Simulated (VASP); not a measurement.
Given:

```
Ta
1.0
   -1.64192     1.64192     1.64192
    1.64192    -1.64192     1.64192
    1.64192     1.64192    -1.64192
Ta
1
Direct
  0.00000   0.00000   0.00000
```

The numbers are results of PBEsol GGA, VASP's PBE PAW potentials (set 64) (plane waves; VASP 6.6.1), not measurements. Numerical set-up: 480 eV cut-off, 18×18×18 Γ-centred mesh, first-order Methfessel-Paxton smearing of 0.10 eV, potentials Ta_pv.

Stress in GPa, positive for a compressed cell; the cube axes lie along x, y and z, and the ions stay on their sites.

```
strain          σxx    σyy    σzz
------------  -----  -----  -----
none          -0.50  -0.50  -0.50
εzz = +0.5 %  -1.36  -1.36  -1.81
εzz = -0.5 %   0.37   0.37   0.87
εzz = +1.0 %  -2.19  -2.19  -3.12
εzz = -1.0 %   1.24   1.24   2.33
εzz = +1.5 %  -2.98  -2.98  -4.45
εzz = -1.5 %   2.14   2.14   3.89
εzz = +2.0 %  -3.72  -3.72  -5.78
εzz = -2.0 %   3.10   3.10   5.50
```

Task: Fit C11 and C12 to these rows, and predict the stress for εzz = +3.0 %.

Result: Least squares on Δσ_i = −C11 ε_i − C12 (ε_j + ε_k) over all components shown gives C11 = 279 GPa and C12 = 171 GPa, and so σxx, σyy, σzz = -5.62, -5.62, -8.87 GPa. The run gave -5.11, -5.11, -8.38 GPa; the difference holds the non-linear terms and numerical noise.

Left out are shears, moved atoms, failed runs and, from the fit, strains over 2.5 %.

The compound is Ta in the bcc structure.
